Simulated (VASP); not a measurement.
Si2Sb2Te:

```
CELL_PARAMETERS angstrom
4.10649 0.00000 0.00000
-2.05325 3.55633 0.00000
0.00000 0.00000 7.13792
ATOMIC_POSITIONS crystal
Si 0.66667 0.33333 0.13796
Si 0.33333 0.66667 0.86204
Sb 0.66667 0.33333 0.76156
Sb 0.33333 0.66667 0.23844
Te 0.00000 0.00000 0.50000
```

The cell was built by a generator and needn't be a form met in nature.

| Quantity | Value |
| --- | --- |
| Program | VASP 6.6.1 |
| Task | relaxation of cell and atoms |
| Functional | PBE |
| Potentials or basis | VASP PAW PBE potentials, release 64 (Si, Sb, Te) |
| Cutoff | 520 eV |
| k mesh | 4 × 4 × 2 |
| Occupations | gaussian, width 0.15 eV |
| Spin | no spin polarisation |

At the start: pressure 26.6 GPa; volume 20.85 Å³/atom.

**Question.** How do energy, volume and symmetry change on relaxing?

**Answer.** Over 18 steps the energy falls by 574.6 meV/atom and the volume is 25.22 Å³/atom (+21.0 %); space group P-3m1 (No. 164, to 0.05 Å).

Step by step:
| step | energy change (eV) | largest force (eV/Å) | pressure (GPa) | volume (Å³) |
| --- | --- | --- | --- | --- |
| 1 | 0.0000 | 1.2149 | 26.60 | 104.24 |
| 2 | -1.5746 | 0.5331 | -6.53 | 165.67 |
| 3 | -2.2390 | 0.8177 | -0.18 | 137.72 |
| 4 | -2.2385 | 0.8081 | -0.46 | 138.46 |
| 5 | -2.3071 | 0.7344 | -0.59 | 138.24 |
| 6 | -2.4923 | 0.5453 | -0.72 | 137.54 |
| 7 | -2.6734 | 0.4511 | -0.75 | 135.85 |
| 8 | -2.6855 | 0.5852 | -0.67 | 135.41 |
| 9 | -2.7809 | 0.3596 | -0.24 | 131.24 |
| 10 | -2.7930 | 0.3338 | 0.02 | 129.71 |
| 11 | -2.8179 | 0.4154 | 0.55 | 126.62 |
| 12 | -2.7878 | 0.2850 | 2.86 | 120.27 |
| 13 | -2.8373 | 0.3923 | 1.02 | 124.68 |
| 14 | -2.8327 | 0.3158 | 1.73 | 122.50 |
| 15 | -2.8397 | 0.3577 | 1.35 | 123.72 |
| 16 | -2.8288 | 0.1164 | -1.80 | 129.58 |
| 17 | -2.8603 | 0.2201 | -0.23 | 126.27 |
| 18 | -2.8731 | 0.0782 | 0.01 | 126.11 |

Final structure:
```yaml
crystal:
  lattice:
    - [3.99782, 0.00000, 0.00000]
    - [-1.99891, 3.46221, 0.00000]
    - [0.00000, 0.00000, 9.11123]
  atoms:
    - { symbol: Si, position: [0.66667, 0.33333, 0.06587] }
    - { symbol: Si, position: [0.33333, 0.66667, 0.93413] }
    - { symbol: Sb, position: [0.66667, 0.33333, 0.73410] }
    - { symbol: Sb, position: [0.33333, 0.66667, 0.26590] }
    - { symbol: Te, position: [0.00000, 0.00000, 0.50000] }
```

Caveat: the k mesh is coarse (spacing up to 0.44 Å⁻¹), so the values aren't converged; the volume moved by over 15 % at a fixed basis, so the end points are rough; the relaxation stopped at a loose force limit of 0.08 eV/Å, so its end isn't a converged minimum.

The PBE cell relaxation behind this (5 atoms in its input) needed 34 s on 2 MPI ranks of Intel Xeon 6975P-C (Granite Rapids). The command was `mpirun -np 2 vasp_std > vasp.out`. The host was shared, so the time is rough.
